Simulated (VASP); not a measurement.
A convergence study with VASP on NiSi2 (fluorite): a few settings are varied, all else stays as given below, so the limit is that of these other settings. The cell's lengths are 1 % over those of the tabulated start and one atom is moved, so it is off equilibrium.

```
NiSi2
1.0
    0.00000     2.73205     2.73205
    2.73205     0.00000     2.73205
    2.73205     2.73205     0.00000
Si Ni
2 1
Cartesian
  1.36603   1.36603   1.36603
  4.09807   4.09807   4.09807
  0.06060   0.00000   0.00000
```

Computed with PBE GGA, VASP's PBE PAW potentials (set 64) (plane waves; VASP). The last row used: 550 eV cut-off, 8×8×8 Γ-centred mesh, first-order Methfessel-Paxton smearing of 0.10 eV, potentials Si Ni.

```
setting                      E (eV/atom)  pressure (GPa)  largest force (eV/Å)  electronic steps
---------------------------  -----------  --------------  --------------------  ----------------
ALGO = Normal, EDIFF = 1E-2      -5.7808           -3.83                 0.548                10
ALGO = Normal, EDIFF = 1E-3      -5.7808           -0.60                 0.546                11
ALGO = Normal, EDIFF = 1E-4      -5.7809            0.33                 0.544                12
ALGO = Normal, EDIFF = 1E-5      -5.7809           -1.39                 0.545                13
ALGO = Normal, EDIFF = 1E-6      -5.7809           -1.19                 0.545                14
ALGO = Normal, EDIFF = 1E-7      -5.7809           -1.04                 0.545                15
ALGO = Normal, EDIFF = 1E-8      -5.7809           -1.05                 0.545                18
ALGO = Normal, EDIFF = 1E-9      -5.7809           -1.05                 0.545                20
ALGO = Fast, EDIFF = 1E-2        -5.7806           -8.85                 0.552                10
ALGO = Fast, EDIFF = 1E-3        -5.7809           -5.32                 0.547                13
ALGO = Fast, EDIFF = 1E-4        -5.7809           -5.74                 0.546                14
ALGO = Fast, EDIFF = 1E-5        -5.7809           -0.87                 0.545                17
ALGO = Fast, EDIFF = 1E-6        -5.7809           -0.86                 0.545                18
ALGO = Fast, EDIFF = 1E-7        -5.7809           -1.16                 0.545                21
ALGO = Fast, EDIFF = 1E-8        -5.7809           -1.08                 0.545                23
ALGO = Fast, EDIFF = 1E-9        -5.7809           -1.05                 0.545                29
ALGO = All, EDIFF = 1E-2         -5.7802            0.47                 0.557                12
ALGO = All, EDIFF = 1E-3         -5.7808           -0.68                 0.541                14
ALGO = All, EDIFF = 1E-4         -5.7808           -0.93                 0.546                16
ALGO = All, EDIFF = 1E-5         -5.7809           -1.00                 0.544                18
ALGO = All, EDIFF = 1E-6         -5.7809           -1.08                 0.545                21
ALGO = All, EDIFF = 1E-7         -5.7809           -1.04                 0.545                24
ALGO = All, EDIFF = 1E-8         -5.7809           -1.04                 0.545                26
ALGO = All, EDIFF = 1E-9         -5.7809           -1.05                 0.545                27
```

Left out are rungs that failed or repeat a setting and relaxations that didn't move; long series are thinned to 24 rows.

The compound is NiSi2 in the fluorite structure. The cell was not relaxed at this level, it is distorted from the ideal structure. The run is not spin-polarised, so no magnetic state was tried.
